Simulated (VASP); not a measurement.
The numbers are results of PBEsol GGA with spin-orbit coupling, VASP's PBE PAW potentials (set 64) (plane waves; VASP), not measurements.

A VASP calculation is set up with these files.

**INCAR**
```
# general
SYSTEM        = MgPt7
PREC          = Accurate
ENCUT         = 300   # plane-wave cut-off (eV)
LREAL         = .FALSE.
LASPH         = .TRUE.

# electronic loop
EDIFF         = 1E-6
NELM          = 100   # most electronic steps
ALGO          = Normal   # blocked Davidson
LMAXMIX       = 6   # l cut-off of mixed one-centre charges

# smearing
ISMEAR        = 0
SIGMA         = 0.272   # width (eV)

# functional
GGA           = PS   # PBEsol
GGA_COMPAT    = .FALSE.

# spin
MAGMOM        = 24*0.0
LSORBIT       = .TRUE.
LNONCOLLINEAR = .TRUE.

# ions
ISIF          = 2

# output
LWAVE         = .FALSE.
LCHARG        = .FALSE.
LORBIT        = 11
```

### KPOINTS
```
Regular mesh
0
G
 6 6 6
0 0 0
```

POSCAR:
```
MgPt7
7.873050
  0.0000000000   0.5000000000   0.5000000000
  0.5000000000   0.0000000000   0.5000000000
  0.5000000000   0.5000000000   0.0000000000
Mg Pt
1 7
Cart
  0.0000000000   0.0000000000   0.0000000000
  0.0000000000   0.2500000000   0.2500000000
  0.2500000000   0.5000000000   0.2500000000
  0.5000000000   0.2500000000   0.2500000000
  0.2500000000   0.0000000000   0.2500000000
  0.2500000000   0.2500000000   0.5000000000
  0.2500000000   0.2500000000   0.0000000000
  0.5000000000   0.5000000000   0.5000000000
```

POTCAR, in this order: Mg Pt (PBE.64 set). Program: vasp_ncl.

Output

File OSZICAR:
```
       N       E                     dE             d eps       ncg     rms          rms(c)
DAV:   1     0.300141691292E+03    0.30014E+03   -0.25766E+04  2872   0.101E+03
DAV:   2    -0.440065725888E+02   -0.34415E+03   -0.32381E+03  3050   0.260E+02
DAV:   3    -0.591548969486E+02   -0.15148E+02   -0.14282E+02  3214   0.486E+01
DAV:   4    -0.594448770392E+02   -0.28998E+00   -0.28847E+00  3040   0.672E+00
DAV:   5    -0.594514438100E+02   -0.65668E-02   -0.65630E-02  3090   0.941E-01    0.340E+01
DAV:   6    -0.562742616208E+02    0.31772E+01   -0.10771E+01  2984   0.187E+01    0.191E+01
DAV:   7    -0.565937942841E+02   -0.31953E+00   -0.45100E+00  2992   0.177E+01    0.122E+01
DAV:   8    -0.558860291895E+02    0.70777E+00   -0.22995E+00  2970   0.125E+01    0.536E+00
DAV:   9    -0.558304679316E+02    0.55561E-01   -0.15551E-01  2920   0.319E+00    0.178E+00
DAV:  10    -0.558307852143E+02   -0.31728E-03   -0.78058E-03  3064   0.413E-01    0.445E-01
DAV:  11    -0.558305278520E+02    0.25736E-03   -0.83500E-04  3002   0.189E-01    0.121E-01
DAV:  12    -0.558305240826E+02    0.37694E-05   -0.80566E-05  2838   0.466E-02    0.351E-02
DAV:  13    -0.558305232501E+02    0.83254E-06   -0.44608E-06  3074   0.138E-02
   1 F= -.55830523E+02 E0= -.55684109E+02  d E =-.292829E+00  mag=     0.0000    -0.0000    -0.0000
```

**OUTCAR**
```
------------------------ aborting loop because EDIFF is reached ----------------------------------------
  FORCE on cell =-STRESS in cart. coord.  units (eV):
  Direction    XX          YY          ZZ          XY          YZ          ZX
  --------------------------------------------------------------------------------------
  Total       -3.3729612     -3.3729612     -3.3729612     -0.0000000      0.0000000     -0.0000000
  in kB      -44.2948146    -44.2948146    -44.2948146     -0.0000000      0.0000000     -0.0000000
  external PRESSURE =     -44.2948146 kB  Pullay stress =       0.0000000 kB
  volume of cell :      122.00
      direct lattice vectors                 reciprocal lattice vectors
     0.000000000  3.936525000  3.936525000    -0.127015578  0.127015578  0.127015578
     3.936525000  0.000000000  3.936525000     0.127015578 -0.127015578  0.127015578
     3.936525000  3.936525000  0.000000000     0.127015578  0.127015578 -0.127015578
 POSITION                                       TOTAL-FORCE (eV/Angst)
 -----------------------------------------------------------------------------------
      0.00000      0.00000      0.00000         0.000000     -0.000000     -0.000000
      0.00000      1.96826      1.96826         0.000000     -0.000000     -0.000000
      1.96826      3.93653      1.96826         0.000000     -0.000000     -0.000000
      3.93653      1.96826      1.96826         0.000000     -0.000000     -0.000000
      1.96826      0.00000      1.96826         0.000000     -0.000000     -0.000000
      1.96826      1.96826      3.93653        -0.000000      0.000000      0.000000
      1.96826      1.96826      0.00000        -0.000000     -0.000000      0.000000
      3.93653      3.93653      3.93653         0.000000     -0.000000     -0.000000
 -----------------------------------------------------------------------------------
    total drift:                                0.000000      0.000000      0.000000
  FREE ENERGIE OF THE ION-ELECTRON SYSTEM (eV)
  ---------------------------------------------------
  free  energy   TOTEN  =       -55.8305232501 eV

  energy  without entropy=      -55.5376940668  energy(sigma->0) =      -55.68410866

 total charge

# of ion       s       p       d       tot
------------------------------------------
    1        0.174   0.172   0.051   0.397
    2        0.646   0.600   8.033   9.279
    3        0.646   0.600   8.033   9.279
    4        0.646   0.600   8.033   9.279
    5        0.646   0.600   8.033   9.279
    6        0.646   0.600   8.033   9.279
    7        0.646   0.600   8.033   9.279
    8        0.638   0.635   7.946   9.219
--------------------------------------------------
tot          4.691   4.406  56.192  65.289

 magnetization (x)

# of ion       s       p       d       tot
------------------------------------------
    1        0.000   0.000  -0.000   0.000
    2        0.000   0.000   0.000   0.000
    3       -0.000   0.000  -0.000  -0.000
    4       -0.000  -0.000   0.000  -0.000
    5        0.000  -0.000   0.000  -0.000
    6       -0.000  -0.000   0.000  -0.000
    7       -0.000   0.000  -0.000  -0.000
    8        0.000   0.000  -0.000   0.000
--------------------------------------------------
tot         -0.000   0.000  -0.000  -0.000

 magnetization (y)

# of ion       s       p       d       tot
------------------------------------------
    1        0.000   0.000  -0.000   0.000
    2        0.000   0.000   0.000   0.000
    3       -0.000  -0.000   0.000  -0.000
    4        0.000   0.000   0.000   0.000
    5        0.000   0.000   0.000   0.000
    6        0.000   0.000  -0.000  -0.000
    7        0.000  -0.000  -0.000   0.000
    8        0.000  -0.000   0.000  -0.000
--------------------------------------------------
tot          0.000  -0.000  -0.000   0.000

 magnetization (z)

# of ion       s       p       d       tot
------------------------------------------
    1        0.000   0.000   0.000   0.000
    2        0.000  -0.000  -0.000   0.000
    3        0.000   0.000   0.000   0.000
    4        0.000   0.000  -0.000   0.000
    5       -0.000  -0.000   0.000  -0.000
    6        0.000   0.000   0.000   0.000
    7        0.000  -0.000  -0.000  -0.000
    8        0.000   0.000   0.000   0.000
--------------------------------------------------
tot          0.000  -0.000  -0.000  -0.000

 Ion:    1  E_soc:     -0.0002096

 Ion:    2  E_soc:     -0.7326284

 Ion:    3  E_soc:     -0.7326284

 Ion:    4  E_soc:     -0.7326284

 Ion:    5  E_soc:     -0.7326284

 Ion:    6  E_soc:     -0.7326284

 Ion:    7  E_soc:     -0.7326284

 Ion:    8  E_soc:     -0.8239043
```
(Selected blocks of OUTCAR.)

**OUTCAR**
```
 val. band max:       10.1005470574   @ k =   0.5000   0.1667   0.0000

 cond. band min:      10.1219711094   @ k =   0.1667   0.0000   0.0000


 Fermi energy:        10.1156760963

 k-point     1 :       0.0000    0.0000    0.0000
  band No.  band energies     occupation
      1       0.0888      1.00000
      2       0.0888      1.00000
      3       2.9130      1.00000
      4       2.9130      1.00000
      5       2.9327      1.00000
      6       2.9327      1.00000
      7       2.9327      1.00000
      8       2.9327      1.00000
      9       2.9413      1.00000
     10       2.9413      1.00000
     11       3.3545      1.00000
     12       3.3545      1.00000
     13       3.4775      1.00000
     14       3.4775      1.00000
     15       3.4775      1.00000
     16       3.4775      1.00000
     17       4.0660      1.00000
     18       4.0660      1.00000
     19       4.0891      1.00000
     20       4.0891      1.00000
     21       4.0891      1.00000
     22       4.0891      1.00000
     23       5.7306      1.00000
     24       5.7306      1.00000
     25       5.7306      1.00000
     26       5.7306      1.00000
     27       5.8757      1.00000
     28       5.8757      1.00000
     29       5.8757      1.00000
     30       5.8757      1.00000
     31       6.7114      1.00000
     32       6.7114      1.00000
     33       6.7273      1.00000
     34       6.7273      1.00000
     35       7.3822      1.00000
     36       7.3822      1.00000
     37       7.3822      1.00000
     38       7.3822      1.00000
     39       7.6276      1.00000
     40       7.6276      1.00000
     41       7.6276      1.00000
     42       7.6276      1.00000
     43       7.8324      1.00000
     44       7.8324      1.00000
     45       9.1025      1.00000
     46       9.1025      1.00000
     47       9.1025      1.00000
     48       9.1025      1.00000
     49       9.1319      1.00000
     50       9.1319      1.00000
     51       9.1319      1.00000
...
```

At this cut-off the stress carries a Pulay error, which pulls relaxed volumes low.

The structure comes from a computed database's MgPt7 entry (Fm-3m); how it stands against other phases isn't given here. The cell was not relaxed at this level. The run is one of a series of settings (GGA_COMPAT = .FALSE., LNONCOLLINEAR = .TRUE., LSORBIT = .TRUE., MAGMOM = 0.0 0.0 0.0 0.0 0.0 0.0 0.0 0.0 0.0 0.0 0.0 0.0 0.0 0.0 0.0 0.0 0.0 0.0 0.0 0.0 0.0 0.0 0.0 0.0, program vasp_ncl against the base run), some of them coarse on purpose.
